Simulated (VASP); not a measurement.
Data:

```
ZnS
1.0
    0.00000     2.74252     2.74252
    2.74252     0.00000     2.74252
    2.74252     2.74252     0.00000
Zn S
1 1
Direct
  0.00000   0.00000   0.00000
  0.25000   0.25000   0.25000
```

These are PBE GGA with D3 dispersion (Becke-Johnson damping), VASP's PBE PAW potentials (set 64) (plane waves; VASP 6.6.1) values and carry that method's errors. Settings: 520 eV cut-off, 9×9×9 Γ-centred mesh, Gaussian smearing of 0.050 eV, potentials Zn S.

Task: The job: ZnS (zinc blende), 2 atoms, PBE-D3(BJ), static run, 520 eV, 9×9×9 Γ-centred mesh. Roughly how much core time does it take on a busy server core?

Result: About 10 core-seconds (one run on a shared machine, a rough figure). It had 35 irreducible k-points, 13 bands, up to 1139 plane waves and 14 electronic steps.

The compound is ZnS in the zinc blende structure. This cell is one point of a volume scan, at 1.06 of the reference volume.
